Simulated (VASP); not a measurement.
Input of a VASP 6.6.1 run:

The input POSCAR:

```
SiBi
1.0
    8.3060482600     -0.0173095000      0.0608935500
   -0.0083942100      3.9501182600      0.0069884000
    0.0439598800      0.0104033700      6.0163231900
Si Bi
4 4
Direct
    0.0339920000      0.3293970000      0.5884090000
    0.4406210000      0.7458560000      0.0994780000
    0.5066950000      0.2695370000      0.8575670000
    0.9758620000      0.7709480000      0.4170280000
    0.1862640000      0.2550600000      0.0814490000
    0.3214370000      0.7937700000      0.6343050000
    0.6945810000      0.2959050000      0.3573320000
    0.8103930000      0.7884920000      0.8757920000
```

File INCAR.step1:

```
  PREC = Accurate
  ENCUT = 520
  ISMEAR = -1
  SIGMA = 0.1
  LREAL = False
  LASPH = True
  NELM = 100
  NBANDS = 48
  GGA = PE
  ALGO = Normal
  EDIFF = 1E-4
  LWAVE = True
  LCHARG = False
```

The input INCAR.step2:

```
  PREC = Accurate
  ENCUT = 520
  EDIFF = 1E-6
  ISMEAR = -1
  SIGMA = 0.1
  LREAL = False
  LASPH = True
  NELM = 100
  ALGO = Normal
  ISIF = 2
  LWAVE = False
  LCHARG = False
  METAGGA = R2SCAN
  LMIXTAU = True
  NBANDS = 48
  ISTART = 1
```

Contents of KPOINTS:

```
Automatic mesh
0
Gamma
  2 5 3
  0 0 0.5
```

Potentials or basis: VASP PAW PBE potentials, release 64 (Si, Bi_d).

The run is started by

```console
$ cat potpaw_PBE.64/Si/POTCAR potpaw_PBE.64/Bi_d/POTCAR > POTCAR
$ cp INCAR.step1 INCAR
$ mpirun -np 1 vasp_std > vasp.out
$ cp INCAR.step2 INCAR
$ mpirun -np 1 vasp_std > vasp.out
```

Question: What does it give for the pressure?

Answer: 2.0 GPa.

Question: Predict the band gap on the k mesh.

Answer: None (metal or under the smearing width).

Stress tensor (GPa, compression positive):
```
 3.13 -0.75  1.83
-0.75  1.43 -2.35
 1.83 -2.35  1.53
```

Caveat: the k mesh is coarse (spacing up to 0.38 Å⁻¹), so the values aren't converged; the PAW data sets were made with another functional, which shifts forces and pressure a little; spin-orbit coupling is left out, which moves the levels of the heavy elements.

The r2SCAN single point behind this (8 atoms in its input) took 5.2 min of wall time on one MPI rank of Intel Xeon Platinum 8488C (Sapphire Rapids). The host was shared with other jobs.
